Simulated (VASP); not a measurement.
A convergence study with VASP on Ru (hcp): a few settings are varied, all else stays as given below, so the limit is that of these other settings. The cell's lengths are 1 % over those of the tabulated start and one atom is moved, so it is off equilibrium.

```xyz
2
Lattice="1.3685 -2.3704 0.0000 1.3685 2.3704 0.0000 0.0000 0.0000 4.3228" Properties=species:S:1:pos:R:3 pbc="T T T"
Ru     1.3685     0.7901     1.0807
Ru     1.4291    -0.7901     3.2421
```

The numbers are results of PBE GGA, VASP's PBE PAW potentials (set 64) (plane waves; VASP 6.6.1), not measurements. The last row used: ADDGRID = .TRUE., 500 eV cut-off, 17×17×10 Γ-centred mesh, first-order Methfessel-Paxton smearing of 0.10 eV, potentials Ru_pv.

| setting | E (eV/atom) | pressure (GPa) | largest force (eV/Å) | plane waves |
|---|---|---|---|---|
| ADDGRID = unset, ENCUT = 200, PREC = Low | -8.8429 | -102.92 | 0.326 | 190 |
| ADDGRID = unset, ENCUT = 200, PREC = Normal | -8.8431 | -102.92 | 0.328 | 190 |
| ADDGRID = .TRUE., ENCUT = 200, PREC = Normal | ___ | ___ | 0.328 | 190 |
| ADDGRID = .TRUE., ENCUT = 200, PREC = Accurate | -8.8508 | -102.83 | 0.328 | 190 |
| ADDGRID = unset, ENCUT = 300, PREC = Low | -9.2268 | -6.26 | 0.360 | 343 |
| ADDGRID = unset, ENCUT = 300, PREC = Normal | -9.2272 | -6.25 | 0.362 | 343 |
| ADDGRID = .TRUE., ENCUT = 300, PREC = Normal | -9.2271 | -6.24 | 0.363 | 343 |
| ADDGRID = .TRUE., ENCUT = 300, PREC = Accurate | -9.2271 | -6.21 | 0.363 | 343 |
| ADDGRID = unset, ENCUT = 400, PREC = Low | -9.2194 | -6.37 | 0.360 | 537 |
| ADDGRID = unset, ENCUT = 400, PREC = Normal | -9.2196 | -6.35 | 0.362 | 537 |
| ADDGRID = .TRUE., ENCUT = 400, PREC = Normal | -9.2196 | -6.35 | 0.362 | 537 |
| ADDGRID = .TRUE., ENCUT = 400, PREC = Accurate | -9.2196 | -6.35 | 0.362 | 537 |
| ADDGRID = unset, ENCUT = 500, PREC = Low | ___ | ___ | ___ | 732 |
| ADDGRID = unset, ENCUT = 500, PREC = Normal | -9.2206 | -5.44 | 0.362 | 732 |
| ADDGRID = .TRUE., ENCUT = 500, PREC = Normal | -9.2206 | -5.44 | 0.362 | 732 |
| ADDGRID = .TRUE., ENCUT = 500, PREC = Accurate | -9.2206 | -5.44 | 0.362 | 732 |

Task: Some entries are withheld; supply them.

Result: 
- ADDGRID = unset, ENCUT = 500, PREC = Low, E (eV/atom): -9.2201
- ADDGRID = unset, ENCUT = 500, PREC = Low, pressure (GPa): -5.48
- ADDGRID = unset, ENCUT = 500, PREC = Low, largest force (eV/Å): 0.359
- ADDGRID = .TRUE., ENCUT = 200, PREC = Normal, E (eV/atom): -8.8432
- ADDGRID = .TRUE., ENCUT = 200, PREC = Normal, pressure (GPa): -102.91

Left out are rungs that failed or repeat a setting and relaxations that didn't move; long series are thinned to 24 rows.

The compound is Ru in the hcp structure. The cell was not relaxed at this level, it is distorted from the ideal structure.
